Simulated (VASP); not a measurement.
# TiAs (F-43m) in VASP: electric field gradients with PBE

Aim: the electric field gradients of TiAs with PBE.

Program: VASP 6.6.1. These are calculated values, not measurements. Logs are shortened: lines on timing, memory, paths and dates and some standing lists are left out, and cuts for length are marked.

## (1) The cell of the first run

The structure is cubic, space group F-43m (No. 216). Conventional cell: a = 5.763 Å, b = 5.763 Å, c = 5.763 Å, α = 90.00°, β = 90.00°, γ = 90.00°. Ti (site symmetry -43m) has 4 As at 2.50 Å within 3.3 Å. As (site symmetry -43m) has 4 Ti at 2.50 Å within 3.3 Å.

## (2) Electric field gradients, PBE

The input, INCAR:

```
  PREC = Accurate
  ENCUT = 400
  EDIFF = 1E-8
  ISMEAR = -1
  SIGMA = 0.05
  LREAL = False
  LASPH = True
  NELM = 120
  ALGO = Normal
  ISIF = 2
  LWAVE = False
  LCHARG = False
  GGA = PE
  LEFG = True
  NBANDS = 16
  GGA_COMPAT = False
```

The input, KPOINTS:

```
regular mesh
0
Gamma
  8 8 8
```

The input, POSCAR:

```
TiAs
1.0
    0.0000000000      2.8815700000      2.8815700000
    2.8815700000      0.0000000000      2.8815700000
    2.8815700000      2.8815700000      0.0000000000
Ti As
1 1
Direct
    0.0000000000      0.0000000000      0.0000000000
    0.7500000000      0.7500000000      0.7500000000
```

Potentials or basis: VASP PAW PBE potentials, release 64 (Ti_sv, As).

Run with:

```console
> cat potpaw_PBE.64/Ti_sv/POTCAR potpaw_PBE.64/As/POTCAR > POTCAR
> mpirun -np 1 vasp_std > vasp.out
```

OUTCAR:

```text
PREC = Accurate
   ENCUT = 400
   EDIFF = 1E-8
   ISMEAR = -1
   LREAL = False
   LASPH = True
   NELM = 120
   ISIF = 2
   GGA = PE

 ion  position               nearest neighbor table
   1  0.000  0.000  0.000-   2 2.50   2 2.50   2 2.50   2 2.50
   2  0.750  0.750  0.750-   1 2.50   1 2.50   1 2.50   1 2.50

  LATTYP: Found a face centered cubic cell.
 ALAT       =     5.7631400000

  Lattice vectors:

 A1 = (   0.0000000000,   2.8815700000,   2.8815700000)
 A2 = (   2.8815700000,   0.0000000000,   2.8815700000)
 A3 = (   2.8815700000,   2.8815700000,   0.0000000000)

Analysis of symmetry for initial positions (statically):
=====================================================================
 Subroutine PRICEL returns:
 Original cell was already a primitive cell.

 Routine SETGRP: Setting up the symmetry group for a
 face centered cubic supercell.

 Subroutine GETGRP returns: Found 24 space group operations
 (whereof 24 operations were pure point group operations)
 out of a pool of 48 trial point group operations.

The static configuration has the point symmetry T_d .

Analysis of symmetry for dynamics (positions and initial velocities):
=====================================================================
 Subroutine PRICEL returns:
 Original cell was already a primitive cell.

 Routine SETGRP: Setting up the symmetry group for a
 face centered cubic supercell.

 Subroutine GETGRP returns: Found 24 space group operations
 (whereof 24 operations were pure point group operations)
 out of a pool of 48 trial point group operations.

The dynamic configuration has the point symmetry T_d .

 Subroutine INISYM returns: Found 24 space group operations
 (whereof 24 operations are pure point group operations),
 and found     1 'primitive' translations

----------------------------------------------------------------------------------------

                                     Primitive cell

  volume of cell :      47.8539

  direct lattice vectors                    reciprocal lattice vectors
     0.000000000  2.881570000  2.881570000    -0.173516521  0.173516521  0.173516521
     2.881570000  0.000000000  2.881570000     0.173516521 -0.173516521  0.173516521
     2.881570000  2.881570000  0.000000000     0.173516521  0.173516521 -0.173516521

  length of vectors
     4.075155375  4.075155375  4.075155375     0.300539429  0.300539429  0.300539429

  position of ions in fractional coordinates (direct lattice)
     0.000000000  0.000000000  0.000000000
     0.750000000  0.750000000  0.750000000

  ion indices of the primitive-cell ions
   primitive index   ion index
                 1           1
                 2           2

----------------------------------------------------------------------------------------

 KPOINTS: regular mesh

Automatic generation of k-mesh.
 Grid dimensions read from file:
 generate k-points for:    8    8    8

 Generating k-lattice:

  Cartesian coordinates                     Fractional coordinates (reciprocal lattice)
    -0.021689565  0.021689565  0.021689565     0.125000000  0.000000000  0.000000000
     0.021689565 -0.021689565  0.021689565     0.000000000  0.125000000  0.000000000
     0.021689565  0.021689565 -0.021689565     0.000000000  0.000000000  0.125000000

  Length of vectors
     0.037567429  0.037567429  0.037567429

  Shift w.r.t. Gamma in fractional coordinates (k-lattice)
     0.000000000  0.000000000  0.000000000

 Subroutine IBZKPT returns following result:
 ===========================================

 Found     29 irreducible k-points:

 Following reciprocal coordinates:
            Coordinates               Weight
  0.000000  0.000000  0.000000      1.000000
  0.125000  0.000000  0.000000      8.000000
  0.250000  0.000000  0.000000      8.000000
  0.375000  0.000000  0.000000      8.000000
  0.500000  0.000000  0.000000      4.000000
  0.125000  0.125000  0.000000      6.000000
[... 16 lines left out ...]
  0.500000  0.250000  0.125000     48.000000
 -0.375000  0.250000  0.125000     24.000000
 [... further k-points ...]
   k-points           NKPTS =     29   k-points in BZ     NKDIM =     29   number of bands    NBANDS=     16
   number of dos      NEDOS =    301   number of ions     NIONS =      2
   total plane-waves  NPLWV =  21952
   dimension x,y,z NGX =    28 NGY =   28 NGZ =   28
   dimension x,y,z NGXF=    56 NGYF=   56 NGZF=   56
   ions per type =               1   1
   NGX,Y,Z   is equivalent  to a cutoff of  11.42, 11.42, 11.42 a.u.
   NGXF,Y,Z  is equivalent  to a cutoff of  22.85, 22.85, 22.85 a.u.
 SYSTEM =  unknown system
   PREC   = accura    normal or accurate (medium, high low for compatibility)
   ISTART =      0    job   : 0-new  1-cont  2-samecut
   ICHARG =      2    charge: 1-file 2-atom 10-const
   ISPIN  =      1    spin polarized calculation?
   LNONCOLLINEAR =      F non collinear calculations
   LSORBIT =      F    spin-orbit coupling
   LASPH  =      T    aspherical Exc in radial PAW
   ENCUT  =  400.0 eV  29.40 Ry    5.42 a.u.   6.65  6.65  6.65*2*pi/ulx,y,z
   NELM   =    120;   NELMIN=  2; NELMDL= -5     # of ELM steps
   EDIFF  = 0.1E-07   stopping-criterion for ELM
   LREAL  =      F    real-space projection
   EDIFFG = 0.1E-06   stopping-criterion for IOM
   NSW    =      0    number of steps for IOM
   IBRION =     -1    ionic relax: 0-MD 1-quasi-New 2-CG
   NFREE  =      0    steps in history (QN), initial steepest desc. (CG)
   ISIF   =      2    stress and relaxation
   ISYM   =      2    0-nonsym 1-usesym 2-fastsym
   POTIM  = 0.5000    time-step for ionic-motion
   TEBEG  =    0.0;   TEEND  =   0.0 temperature during run
   PSTRESS=    0.0 pullay stress
   NELECT =      17.0000    total number of electrons
   NUPDOWN=      -1.0000    fix difference up-down
   EMIN   =  10.00;   EMAX   =-10.00  energy-range for DOS
   EFERMI =   0.00;   METHOD = LEGACY
   ISMEAR =    -1;   SIGMA  =   0.05  broadening in eV -4-tet -1-fermi 0-gaus
   EFERMI_NEDOS =   21; number of points for ismear=-14 and -15
   IALGO  =     38    algorithm
   IMIX   =      4    mixing-type and parameters
     AMIX     =   0.40;   BMIX     =  1.00
     AMIX_MAG =   1.60;   BMIX_MAG =  1.00
  volume/ion in A,a.u.               =      23.93       161.47
  Fermi-wavevector in a.u.,A,eV,Ry     =   1.159450  2.191042 18.290638  1.344324
  Thomas-Fermi vector in A             =   2.296042
   LORBIT       =      0    0 simple, 1 ext, 2 COOP (PROOUT), +10 PAW based schemes
   GGA     = PE    functional components
   LHFCALC =     F    Hartree Fock is set to
   AEXX    =    0.0000 exact exchange contribution
   IVDW    =     0    specifies the selected vdW correction
   LEPSILON=     F    determine dielectric tensor
   LRPA    =     F    only Hartree local field effects (RPA)
 non-spin polarized calculation
  energy-cutoff  :      400.00
  volume of cell :       47.85
 maximum number of plane-waves:       893
   NGX = 13   NGY = 13   NGZ = 13

 number of electron      17.0000003 magnetization

 Free energy of the ion-electron system (eV)
  ---------------------------------------------------
  ext. energy  EPLUGINS =         0.00000000
  ---------------------------------------------------
  free energy    TOTEN  =       -13.07789321 eV

  energy without entropy =      -13.05881007  energy(sigma->0) =      -13.06835164

 E-fermi :   4.6209     XC(G=0):  -9.5051

 val. band max:        4.6115872111   @ k =   0.3750   0.2500   0.1250
 cond. band min:       4.6722956109   @ k =  -0.3750   0.2500   0.1250
 fundamental gap:      0.0607083997
 Fermi energy:         4.6208843268

 k-point     1 :       0.0000    0.0000    0.0000
  band No.  band energies     occupation
      1     -53.0037      2.00000
      2     -29.2627      2.00000
      3     -29.2627      2.00000
      4     -29.2627      2.00000
      5      -6.8404      2.00000
      6       2.1107      2.00000
[... 8 lines left out ...]
     15      11.9743      0.00000
     16      11.9743      0.00000
[... 419 lines left out ...]
 k-point    24 :      -0.3750    0.2500    0.1250
  band No.  band energies     occupation
      1     -53.0011      2.00000
      2     -29.2881      2.00000
      3     -29.2736      2.00000
      4     -29.2693      2.00000
      5      -5.7781      2.00000
      6       0.8782      2.00000
[... 8 lines left out ...]
     15      11.9081      0.00000
     16      13.5787      0.00000

 [... further k-points ...]

------------------------ aborting loop because EDIFF is reached ----------------------------------------

  FORCE on cell =-STRESS in cart. coord.  units (eV):
  Direction    XX          YY          ZZ          XY          YZ          ZX
  --------------------------------------------------------------------------------------
  -------------------------------------------------------------------------------------
  Total       -0.0005888     -0.0005888     -0.0005888      0.0000000      0.0000000      0.0000000
  in kB       -0.0197118     -0.0197118     -0.0197118      0.0000000      0.0000000      0.0000000
  external PRESSURE =      -0.0197118 kB  Pullay stress =       0.0000000 kB

 VOLUME and BASIS-vectors are now :
 -----------------------------------------------------------------------------
  energy-cutoff  :      400.00
  volume of cell :       47.85
      direct lattice vectors                 reciprocal lattice vectors
     0.000000000  2.881570000  2.881570000    -0.173516521  0.173516521  0.173516521
     2.881570000  0.000000000  2.881570000     0.173516521 -0.173516521  0.173516521
     2.881570000  2.881570000  0.000000000     0.173516521  0.173516521 -0.173516521

 POSITION                                       TOTAL-FORCE (eV/Angst)
 -----------------------------------------------------------------------------------
      0.00000      0.00000      0.00000        -0.000000     -0.000000      0.000000
      4.32235      4.32235      4.32235         0.000000      0.000000     -0.000000
 -----------------------------------------------------------------------------------
    total drift:                               -0.000000     -0.000000     -0.000000

  FREE ENERGIE OF THE ION-ELECTRON SYSTEM (eV)
  ---------------------------------------------------
  free  energy   TOTEN  =       -13.0778932078 eV

  energy  without entropy=      -13.0588100737  energy(sigma->0) =      -13.06835164

 Electric field gradients (V/A^2)
---------------------------------------------------------------------
 ion       V_xx      V_yy      V_zz      V_xy      V_xz      V_yz
---------------------------------------------------------------------
   1       0.000    -0.000     0.000     0.001     0.001     0.001
   2       0.000    -0.000    -0.000    -0.000    -0.000    -0.000
---------------------------------------------------------------------

 Electric field gradients after diagonalization (V/A^2)
 (convention: |V_zz| > |V_xx| > |V_yy|)
----------------------------------------------------------------------
 ion       V_xx      V_yy      V_zz     asymmetry (V_yy - V_xx)/ V_zz
----------------------------------------------------------------------
   1      -0.001    -0.001     0.001       0.000
   2       0.000     0.000    -0.001       0.000
----------------------------------------------------------------------

           NMR quadrupolar parameters

 Cq : quadrupolar parameter    Cq=e*Q*V_zz/h
 eta: asymmetry parameters     (V_yy - V_xx)/ V_zz
 Q  : nuclear electric quadrupole moment in mb (millibarn)
----------------------------------------------------------------------
 ion       Cq(MHz)       eta       Q (mb)
----------------------------------------------------------------------
   1       0.000       0.000       1.000
   2      -0.000       0.000       1.000
----------------------------------------------------------------------
```

It took 9.9 s on 1 thread of AMD EPYC 9R45 (Zen 5), shared host; peak memory 0.13 GiB.

What came out:

```
Free energy                             : -13.0779 eV
Pressure                                : 0.0 GPa
Band gap on the k mesh                  : zero (an odd number of electrons rules out a gap without spin polarisation)
Largest electric field gradient by atom : zero within the noise of the run
```

Levels at points of the mesh, in eV from the Fermi level:
```csv
k point,band 5,band 6,band 7,band 8,band 9,band 10,band 11,band 12
"(0.00, 0.00, 0.00)",-11.46,-2.51,-2.51,-2.51,0.39,0.39,2.86,4.51
"(0.50, 0.00, 0.00)",-10.55,-4.12,-2.24,-2.24,0.59,0.59,0.70,2.79
"(0.50, 0.50, 0.00)",-10.24,-4.17,-1.83,-1.83,-0.57,0.85,0.88,1.20
```
